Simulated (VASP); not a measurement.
# LuSe (I4/mmm) in VASP: notebook, part 2 of 2

VASP 6.6.1.

### Step 5. Single point, PBEsol (22.53 Å³/atom)

This run uses another cell than the first one, of 22.53 Å³/atom.

Input file INCAR:

```
PREC = Accurate
ENCUT = 520
EDIFF = 1E-6
ISMEAR = 0
SIGMA = 0.15
LREAL = F
LASPH = T
NELM = 60
ALGO = Normal
ISIF = 2
LWAVE = F
LCHARG = T
GGA = PS
LELF = T
LVHAR = T
NBANDS = 22
```

Input file KPOINTS:

```
Automatic mesh
0
Gamma
  16 16 16
```

Input file POSCAR:

```
LuSe
1.0
    0.0000000000      2.9007278110      2.6773717696
    2.9007278110      0.0000000000      2.6773717696
    2.9007278110      2.9007278110      0.0000000000
Lu Se
1 1
Direct
    0.5000000000      0.5000000000      0.5000000000
    0.0000000000      0.0000000000      0.0000000000
```

Potentials or basis: VASP PAW PBE potentials, release 64 (Lu, Se).

Run with:

```console
$ cat potpaw_PBE.64/Lu/POTCAR potpaw_PBE.64/Se/POTCAR > POTCAR
$ mpirun -np 1 vasp_std > vasp.out
```

OUTCAR:

```text
PREC = Accurate
   ENCUT = 520
   EDIFF = 1E-6
   ISMEAR = 0
   LREAL = F
   LASPH = T
   NELM = 60
   ISIF = 2
   GGA = PS

 ion  position               nearest neighbor table
   1  0.500  0.500  0.500-   2 2.68   2 2.68   2 2.90   2 2.90   2 2.90   2 2.90
   2  0.000  0.000  0.000-   1 2.68   1 2.68   1 2.90   1 2.90   1 2.90   1 2.90

  LATTYP: Found a body centered tetragonal cell.
 ALAT       =     4.1022486111
 C/A-ratio  =     1.3053191181

  Lattice vectors:

 A1 = (   0.0000000000,  -2.9007278110,  -2.6773717696)
 A2 = (   0.0000000000,   2.9007278110,  -2.6773717696)
 A3 = (   2.9007278110,   0.0000000000,   2.6773717696)

Analysis of symmetry for initial positions (statically):
=====================================================================
 Subroutine PRICEL returns:
 Original cell was already a primitive cell.

 Routine SETGRP: Setting up the symmetry group for a
 body centered tetragonal supercell.

 Subroutine GETGRP returns: Found 16 space group operations
 (whereof 16 operations were pure point group operations)
 out of a pool of 16 trial point group operations.

[... 154 lines left out ...]

 Free energy of the ion-electron system (eV)
  ---------------------------------------------------
  ext. energy  EPLUGINS =         0.00000000
  ---------------------------------------------------
  free energy    TOTEN  =       -11.89837795 eV

  energy without entropy =      -11.88766713  energy(sigma->0) =      -11.89302254

 E-fermi :   5.4601     XC(G=0): -11.0428

 val. band max:        5.4578147241   @ k =  -0.4375   0.2500   0.0000
 cond. band min:       5.4673774780   @ k =  -0.1875   0.1875   0.0625
 fundamental gap:      0.0095627540
 Fermi energy:         5.4600722143

 k-point     1 :       0.0000    0.0000    0.0000
  band No.  band energies     occupation
      1     -51.9471      2.00000
      2     -22.6127      2.00000
      3     -22.6127      2.00000
      4     -22.6111      2.00000
      5     -10.2445      2.00000
      6      -0.8062      2.00000
[... 589 lines left out ...]
     21       6.9717      0.00000
     22      12.3908      0.00000

 [... further k-points ...]
[... 5 lines left out ...]
  --------------------------------------------------------------------------------------
  -------------------------------------------------------------------------------------
  Total       -2.1047926     -2.1047926      2.3449678      0.0000000      0.0000000      0.0000000
  in kB      -74.8457683    -74.8457683     83.3863255      0.0000000      0.0000000      0.0000000
  external PRESSURE =     -22.1017370 kB  Pullay stress =       0.0000000 kB

 VOLUME and BASIS-vectors are now :
 -----------------------------------------------------------------------------
  energy-cutoff  :      520.00
  volume of cell :       45.06
      direct lattice vectors                 reciprocal lattice vectors
     0.000000000  2.900727811  2.677371770    -0.172370533  0.172370533  0.186750307
     2.900727811  0.000000000  2.677371770     0.172370533 -0.172370533  0.186750307
     2.900727811  2.900727811  0.000000000     0.172370533  0.172370533 -0.186750307

 POSITION                                       TOTAL-FORCE (eV/Angst)
 -----------------------------------------------------------------------------------
      2.90073      2.90073      2.67737         0.000000      0.000000      0.000000
      0.00000      0.00000      0.00000        -0.000000      0.000000     -0.000000
 -----------------------------------------------------------------------------------
    total drift:                                0.000000     -0.000000      0.000000

  FREE ENERGIE OF THE ION-ELECTRON SYSTEM (eV)
  ---------------------------------------------------
  free  energy   TOTEN  =       -11.8983779507 eV

  energy  without entropy=      -11.8876671347  energy(sigma->0) =      -11.89302254
```

OSZICAR:

```text
N       E                     dE             d eps       ncg     rms          rms(c)
DAV:   1     0.144730408697E+03    0.14473E+03   -0.12509E+04 20550   0.434E+03
DAV:   2     0.226214797588E+01   -0.14247E+03   -0.13509E+03 17268   0.498E+02
DAV:   3    -0.115352042415E+02   -0.13797E+02   -0.13563E+02 22002   0.893E+01
DAV:   4    -0.120969347195E+02   -0.56173E+00   -0.55394E+00 21704   0.152E+01
DAV:   5    -0.121144176698E+02   -0.17483E-01   -0.17474E-01 20368   0.245E+00    0.634E+00
DAV:   6    -0.119318653647E+02    0.18255E+00   -0.34458E-01 24718   0.285E+01    0.351E+00
DAV:   7    -0.119013512725E+02    0.30514E-01   -0.20339E-01 23848   0.522E+00    0.856E-01
DAV:   8    -0.118983574877E+02    0.29938E-02   -0.21009E-02 24570   0.297E+00    0.141E-01
DAV:   9    -0.118983260889E+02    0.31399E-04   -0.19067E-03 24668   0.753E-01    0.695E-02
DAV:  10    -0.118983766986E+02   -0.50610E-04   -0.22055E-04 23686   0.194E-01    0.200E-02
DAV:  11    -0.118983779645E+02   -0.12659E-05   -0.18967E-05 25488   0.540E-02    0.651E-03
DAV:  12    -0.118983779507E+02    0.13727E-07   -0.25385E-06 18118   0.164E-02
   1 F= -.11898378E+02 E0= -.11893023E+02  d E =-.107108E-01
```

stdout:

```text
POSCAR found type information on POSCAR LuSe
 POSCAR found :  2 types and       2 ions
 scaLAPACK will be used
 -----------------------------------------------------------------------------
|                                                                             |
|                                                                             |
|     You enforced a specific xc type in the INCAR file but a different       |
|     I HOPE YOU KNOW WHAT YOU ARE DOING!                                     |
|                                                                             |
 -----------------------------------------------------------------------------

 LDA part: xc-table for (Slater+PW92), standard interpolation
 POSCAR, INCAR and KPOINTS ok, starting setup
 FFT: planning ... GRIDC
 FFT: planning ... GRID_SOFT
 FFT: planning ... GRID
 WAVECAR not read
 entering main loop
```

Run time: 2.8 min. Hardware: 1 thread of Intel Xeon 6975P-C (Granite Rapids), shared host; peak memory 0.48 GiB.

What came out:

- Free energy: -11.8984 eV
- Pressure: -2.2 GPa
- Band gap on the k mesh: zero (an odd number of electrons rules out a gap without spin polarisation)

Stress tensor (GPa, compression positive):
```
-7.48  0.00  0.00
 0.00 -7.48  0.00
 0.00  0.00  8.34
```

Caveat: the stress differs along the axes, from -7 to 8 GPa; the PAW data sets were made with another functional, which shifts forces and pressure a little; spin-orbit coupling is left out, which moves the levels of the heavy elements; an odd number of electrons without spin polarisation forces a metal; a magnetic or distorted state may lie lower.

### Step 6. The runs side by side

```tsv
cell	gap on the mesh (eV)	pressure (GPa)
a = 3.809, b = 3.809, c = 3.959 Å, angles 58.7, 58.7, 62.6°, 2 atoms	none	8.4
a = 3.913, b = 3.913, c = 3.753 Å, angles 61.3, 61.3, 57.3°, 2 atoms	none	8.3
a = 4.054, b = 4.054, c = 3.889 Å, angles 61.3, 61.3, 57.3°, 2 atoms	none	-2.3
a = 3.947, b = 3.947, c = 4.102 Å, angles 58.7, 58.7, 62.6°, 2 atoms	none	-2.2
```

Alike in all rows: task single point; level PBEsol; potentials or basis VASP PAW PBE potentials, release 64 (Lu, Se); no spin polarisation; k mesh 16 × 16 × 16; cutoff (eV) 520; smearing gaussian 0.15 eV.

Caveats: the PAW data sets were made with another functional, which shifts forces and pressure a little; spin-orbit coupling is left out, which moves the levels of the heavy elements; an odd number of electrons without spin polarisation forces a metal; a magnetic or distorted state may lie lower; the stress differs along the axes, from -0 to 26 GPa (at least some runs); the stress differs along the axes, from -5 to 15 GPa (at least some runs); the stress differs along the axes, from -10 to 1 GPa (at least some runs).

Absolute energies hang on the potentials; compare differences alone.

The gap in the log of VASP goes by the Fermi energy; the results here count the filled bands.